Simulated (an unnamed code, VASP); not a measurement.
**Cross-check of Ni (Ni wire along [111], 19 atoms a period) between VASP and the unnamed code**

One calculation is typed for both programs; each brings its own data sets. How far apart do they land? The cell is taken from a series of runs on this material, whose earlier steps may have relaxed, scaled, displaced or heated it; both programs get it as it stands.

Calculated with the unnamed code; plane waves, with VASP 6.6.1 beside it; PBE.

## Step 1: Set-up

The cell holds 19 atoms: 19 Ni. Its edges and angles: a = 11.778 Å, b = 12.548 Å, c = 5.888 Å, α = 90.0°, β = 90.0°, γ = 90.0°. Vacuum lies along a and b. The structure's axis is c.

## Step 2: unnamed code: single point, PBE

The unnamed code runs on its PAW soft_1 files.

A single point takes one fixed geometry, so differences don't come from the geometry; what else differs is listed under the comparison.

input.yaml

```yaml
crystal:
  lattice:
    - [11.778, 0.0, 0.0]
    - [0.0, 12.548, 0.0]
    - [0.0, 0.0, 5.887776748]
  atoms:
    - { symbol: Ni, position: [0.294010023, 0.5, 0.0], spin: 0.82 }
    - { symbol: Ni, position: [0.397040196, 0.667326934, 0.000131497], spin: 0.82 }
    - { symbol: Ni, position: [0.5, 0.5, 0.0], spin: 0.9 }
    - { symbol: Ni, position: [0.602959804, 0.667326934, 0.000131497], spin: 0.82 }
    - { symbol: Ni, position: [0.298110978, 0.609289838, 0.327682336], spin: 0.82 }
    - { symbol: Ni, position: [0.391090335, 0.441001054, 0.336134939], spin: 0.73 }
    - { symbol: Ni, position: [0.5, 0.617989146, 0.336323691], spin: 0.73 }
    - { symbol: Ni, position: [0.5, 0.281272568, 0.327488002], spin: 0.82 }
    - { symbol: Ni, position: [0.608909665, 0.441001054, 0.336134939], spin: 0.73 }
    - { symbol: Ni, position: [0.701889022, 0.609289838, 0.327682336], spin: 0.82 }
    - { symbol: Ni, position: [0.298110978, 0.390710162, 0.672317664], spin: 0.82 }
    - { symbol: Ni, position: [0.391090335, 0.558998946, 0.663865061], spin: 0.73 }
    - { symbol: Ni, position: [0.5, 0.382010854, 0.663676309], spin: 0.73 }
    - { symbol: Ni, position: [0.5, 0.718727432, 0.672511998], spin: 0.82 }
    - { symbol: Ni, position: [0.608909665, 0.558998946, 0.663865061], spin: 0.73 }
    - { symbol: Ni, position: [0.701889022, 0.390710162, 0.672317664], spin: 0.82 }
    - { symbol: Ni, position: [0.397040196, 0.332673066, 0.999868503], spin: 0.82 }
    - { symbol: Ni, position: [0.602959804, 0.332673066, 0.999868503], spin: 0.82 }
    - { symbol: Ni, position: [0.705989977, 0.5, 0.0], spin: 0.82 }
magnetization:
  spin_polarized: true
kpoints:
  mp_grid: { grid: [1, 1, 14] }
  band_path: { path: ["Γ", Z], npoints: 90 }
scf:
  occupations: { method: fermi_dirac, width: 0.05 }
hamiltonian:
  xc: pbe
  pseudopotentials: { kind: paw, paw: { folder: soft_1 } }
output:
  dos: { e_range: [-5, 4] }
  write_potential: true
  write_density: true
  volumetric_format: npy
```

Started as:

```console
$ dft run input.yaml --threads 4 --pin off --max-ram 16384MiB --backend cpu --events-out ev --progress --plain --runs-dir out
```

Numbers of over 12 decimals in the logs are rounded to 6 here.

Log:

```text
Engine: dft, x86_64-unknown-linux-gnu
Pseudopotentials: kind: paw
Pseudopotential: Ni, paw, valence charge 18, recommended cutoff 420 eV (normal), soft_1/Ni.paw
Functional definition: PBE
  parameter kappa = 0.804
  parameter beta = 0.066725
  exchange = pbe_x(kappa = kappa, mu = beta*pi^2/3)
  correlation = pbe_c(beta = beta)
Crystal: 19 atoms, lattice volume = 870.157 Å³
Basis set: ecut = 420 eV, 17001 PW (Γ)
Bands: 215, of which v1, the nominal top of the filled ones, is band 171 counted from 1 (170 counted from 0)
Symmetry: 4 space group operations
Space group: P2/m (ITA 10), of the structure as read, at distance tolerance 9.5e-5 Å
Magnetic group: BNS 10.42 (UNI 49), of the structure as read, at distance tolerance 9.5e-5 Å
k-points: 8 of 14
Non-local potential: Ni, projectors of the file, l = 0: 3, l = 1: 2, l = 2: 3, l = 3: 1
PAW form: soft (Blöchl's): semilocal exchange-correlation on the pseudo side does not see the compensation charge
PAW one-centre angular grid: Ni, 590 points (default); XC on 64 Gauss nodes
Initial density: superposition of atomic densities (neutral atoms: chi_scale 0, normalization atom)
Starting moments: Σ|m| = 15.12 μB on 19 of 19 sites
Initial wavefunctions: pseudopotential atomic-orbital guess
Functional: x = pbe(κ = 0.804, μ = 0.219515), c = pbe(β = 0.066725)
SCF iter   1: F=—  HF=-110917.958157 eV  |F-HF|=—  |Δ(HF+E_count)|=         —  Δρ=2.20e-2 (↑2.20e-2 ↓2.01e-2)  dr2=3.60e1  dr2_m=1.93e0  M=16.458 μB ∫|m|=17.081 μB  β_m=0.30  ethr=3.10e-3  ⟨swp⟩=8.2  Hψ=16976  notcnv=0  defer=221
Mixer restart at iter 1: flushing history
preconditioner: auto → LDOS  [metal: Δε(μ)=0.015 eV  Ē_g=6.317 eV  σ=0.050 eV  W_gap=0.07  n_scr=184 (ndim 8)  ℏωp=17.4 eV  f_vac=0.635  D(μ)=43.87/eV (n_scr^D=398)]
spin=Collinear: LDOS preconditioning applied to the charge; magnetization (m = ρ↑ − ρ↓) channel mixes plain (no charge-response kernel on spin).
SCF iter   2: F=—  HF=-110920.820499 eV  |F-HF|=—  |Δ(HF+E_count)|=    2.86e0  Δρ=2.06e-2 (↑2.06e-2 ↓1.12e-2)  dr2=7.92e0  dr2_m=1.20e0  M=16.874 μB ∫|m|=17.660 μB  β_m=0.39  ethr=3.10e-3  ⟨swp⟩=2.6  Hψ=5765  notcnv=0  defer=397
SCF iter   3: F=—  HF=-110930.994473 eV  |F-HF|=—  |Δ(HF+E_count)|=    1.02e1  Δρ=1.01e-2 (↑4.56e-3 ↓1.01e-2)  dr2=5.76e-1  dr2_m=3.28e-1  M=16.881 μB ∫|m|=17.920 μB  β_m=0.42  ethr=2.32e-3  ⟨swp⟩=3.0  Hψ=5801  notcnv=0  defer=400
SCF iter   4: F=—  HF=-110933.909522 eV  |F-HF|=—  |Δ(HF+E_count)|=    2.92e0  Δρ=4.45e-3 (↑3.98e-3 ↓4.45e-3)  dr2=3.64e-1  dr2_m=4.25e-2  M=16.220 μB ∫|m|=17.446 μB  β_m=0.57  ethr=1.68e-4  ⟨swp⟩=2.8  Hψ=5429  notcnv=0  defer=402
SCF iter   5: F=—  HF=-110935.598080 eV  |F-HF|=—  |Δ(HF+E_count)|=    1.69e0  Δρ=3.25e-3 (↑2.02e-3 ↓3.25e-3)  dr2=7.36e-2  dr2_m=3.67e-2  M=15.689 μB ∫|m|=17.077 μB  β_m=0.74  ethr=1.07e-4  ⟨swp⟩=2.8  Hψ=6230  notcnv=0  defer=402
SCF iter   6: F=—  HF=-110935.828157 eV  |F-HF|=—  |Δ(HF+E_count)|=   2.30e-1  Δρ=4.79e-3 (↑9.66e-4 ↓4.79e-3)  dr2=1.43e-1  dr2_m=4.34e-2  M=15.262 μB ∫|m|=16.700 μB  β_m=0.87  ethr=2.15e-5  ⟨swp⟩=2.1  Hψ=5645  notcnv=0  defer=403
SCF iter   7: F=—  HF=-110935.882759 eV  |F-HF|=—  |Δ(HF+E_count)|=   5.46e-2  Δρ=1.13e-3 (↑2.95e-4 ↓1.13e-3)  dr2=9.63e-3  dr2_m=2.57e-3  M=15.133 μB ∫|m|=16.588 μB  β_m=0.79  ethr=2.15e-5  ⟨swp⟩=3.0  Hψ=8109  notcnv=0  defer=403
SCF iter   8: F=—  HF=-110935.882921 eV  |F-HF|=—  |Δ(HF+E_count)|=   1.62e-4  Δρ=5.00e-4 (↑1.67e-4 ↓5.00e-4)  dr2=1.83e-3  dr2_m=6.00e-4  M=15.133 μB ∫|m|=16.586 μB  β_m=0.89  ethr=2.82e-6  ⟨swp⟩=2.0  Hψ=6368  notcnv=0  defer=403
SCF iter   9: F=—  HF=-110935.883001 eV  |F-HF|=—  |Δ(HF+E_count)|=   8.01e-5  Δρ=1.97e-4 (↑9.59e-5 ↓1.97e-4)  dr2=3.46e-4  dr2_m=6.93e-5  M=15.134 μB ∫|m|=16.583 μB  β_m=0.86  ethr=5.35e-7  ⟨swp⟩=2.0  Hψ=6206  notcnv=0  defer=403
SCF iter  10: F=—  HF=-110935.883000 eV  |F-HF|=—  |Δ(HF+E_count)|=   9.79e-7  Δρ=1.12e-4 (↑6.86e-5 ↓1.12e-4)  dr2=1.74e-4  dr2_m=9.67e-6  M=15.126 μB ∫|m|=16.575 μB  β_m=0.69  ethr=1.01e-7  ⟨swp⟩=2.0  Hψ=6252  notcnv=0  defer=403
SCF iter  11: F=—  HF=-110935.882956 eV  |F-HF|=—  |Δ(HF+E_count)|=   4.42e-5  Δρ=6.79e-5 (↑2.36e-5 ↓6.79e-5)  dr2=3.50e-5  dr2_m=7.13e-6  M=15.124 μB ∫|m|=16.572 μB  β_m=0.63  ethr=5.10e-8  ⟨swp⟩=2.7  Hψ=6260  notcnv=0  defer=403
SCF iter  12: F=—  HF=-110935.882952 eV  |F-HF|=—  |Δ(HF+E_count)|=   4.26e-6  Δρ=1.65e-5 (↑5.97e-6 ↓1.65e-5)  dr2=1.75e-6  dr2_m=4.82e-7  M=15.125 μB ∫|m|=16.573 μB  β_m=0.74  ethr=1.02e-8  ⟨swp⟩=2.0  Hψ=5023  notcnv=0  defer=403
SCF iter  13: F=—  HF=-110935.882954 eV  |F-HF|=—  |Δ(HF+E_count)|=   1.73e-6  Δρ=1.22e-5 (↑6.50e-6 ↓1.22e-5)  dr2=1.35e-6  dr2_m=2.02e-7  M=15.124 μB ∫|m|=16.572 μB  β_m=0.74  ethr=5.11e-10  ⟨swp⟩=2.5  Hψ=6776  notcnv=0  defer=403
[...]
E_aug_tail   = 0.018025  (compensation charges beyond the density's cutoff)
  E_ewald      = 57529.806138
  E_smearing   = -0.301113  (= −TS)
  E_closure    = 0.000000  (closes the sum)
  Σ components = -110935.882954   (vs F -110935.882954, Δ=0.00e0)
--- Band table (eV; the first three rows and the last of 16) ---
  k-point 0 ↑: bands = [... 167 lower, 0.2404, 0.2731, 0.3043, 0.3051, 0.3081, 0.3086, 0.3814, 0.4494, ... 40 higher]
  k-point 1 ↑: bands = [... 167 lower, 0.2446, 0.2976, 0.2980, 0.3037, 0.3193, 0.3209, 0.3591, 0.4320, ... 40 higher]
  k-point 2 ↑: bands = [... 167 lower, 0.2743, 0.2751, 0.2842, 0.2847, 0.3425, 0.3450, 0.3534, 0.3555, ... 40 higher]
  k-point 7 ↓: bands = [... 167 lower, 1.1168, 1.2179, 1.2231, 1.2844, 1.2852, 1.3215, 1.3478, 1.4090, ... 40 higher]
```

Elapsed: 5.2 min, on 4 threads of AMD EPYC 9R14 (Zen 4), shared host; peak memory 8.5 GiB.

In the SCF lines HF is the Harris–Foulkes energy and dr2 the Hartree energy of the density residual, in eV; the loop may stop once dr2 is under the threshold and the program's other checks hold. Hψ counts applications of the Hamiltonian.

(Part 1 of 2 ends here.)

[Lines on the potential files, build, host, timing and source positions are cut from VASP's logs without a mark.]

[Logs are printed without paths, hosts, clocks, repeated set-up lines and the standing remarks that a program may print on its own settings, such as how far it seeks lower states.]

[Hosts, paths, dates, database ids (printed as entryN), source tags and the programs' standing remarks are cut or masked in the printed files.]

[VASP runs that did not converge can be left out without a line of their own.]
